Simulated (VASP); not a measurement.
Data:

```xyz
5
Lattice="3.7097 0.0000 0.0000 0.0000 3.7097 0.0000 0.0000 0.0000 3.7097" Properties=species:S:1:pos:R:3 pbc="T T T"
Pb     0.0000     0.0000     0.0000
Cr     1.8549     1.8549     1.8549
O      0.0000     1.8549     1.8549
O      1.8549     1.8549     0.0000
O      1.8549     0.0000     1.8549
```
Starting moments (μB, in the order of the record's atoms Pb Cr O O O): 0.0 3.0 0.0 0.0 0.0.

Level of theory: LDA (Ceperley-Alder, Perdew-Zunger), VASP's LDA PAW potentials (set 64) (plane waves; VASP). Settings: 400 eV cut-off, 5×5×5 Γ-centred mesh, Fermi-Dirac smearing of 0.050 eV, potentials Pb_d Cr_pv O.

At this cut-off the stress carries a Pulay error, which pulls relaxed volumes low. The moments were started parallel, and other spin orders were not tried in this run.

Task: The ions, cell shape and volume are relaxed. Which structure does the run end with?

Result: 
```xyz
5
Lattice="3.7339 0.0000 0.0000 0.0000 3.7339 0.0000 0.0000 0.0000 3.7339" Properties=species:S:1:pos:R:3 pbc="T T T"
Pb     0.0000     0.0000     0.0000
Cr     1.8669     1.8669     1.8669
O      0.0000     1.8669     1.8669
O      1.8669     1.8669     0.0000
O      1.8669     0.0000     1.8669
```
Space group Pm-3m (221), at a tolerance of 0.03 Å. The cell ends with 0.00 μB, on the sites 0.00 0.00 0.00 0.00 0.00 μB.

Task: How do energy and volume change from the first to the last step?

Result: The energy (σ→0) changes by -3.5 meV/atom and the volume by +2.0 %, in 3 ionic steps.

```tsv
step	E(σ→0) (eV)	max force (eV/Å)	pressure (GPa)	volume (Å³)
1	-39.8928	0.000	5.88	51.05
2	-39.8544	0.000	-9.51	53.87
3	-39.9105	0.000	-0.04	52.06
```

The structure was generated: CrPbO3 was put into an ordered model structure, which need not be its known phase. This run relaxes it. Symmetry was kept, so distortions that lower it aren't found. The k-mesh is coarse (spacing up to 0.34 per Å, 2π included), so the numbers may not be converged in it. The run is one of a series of settings (EDIFFG = -0.01, IBRION = 2, ISIF = 3, NSW = 50 against the base run), some of them coarse on purpose.
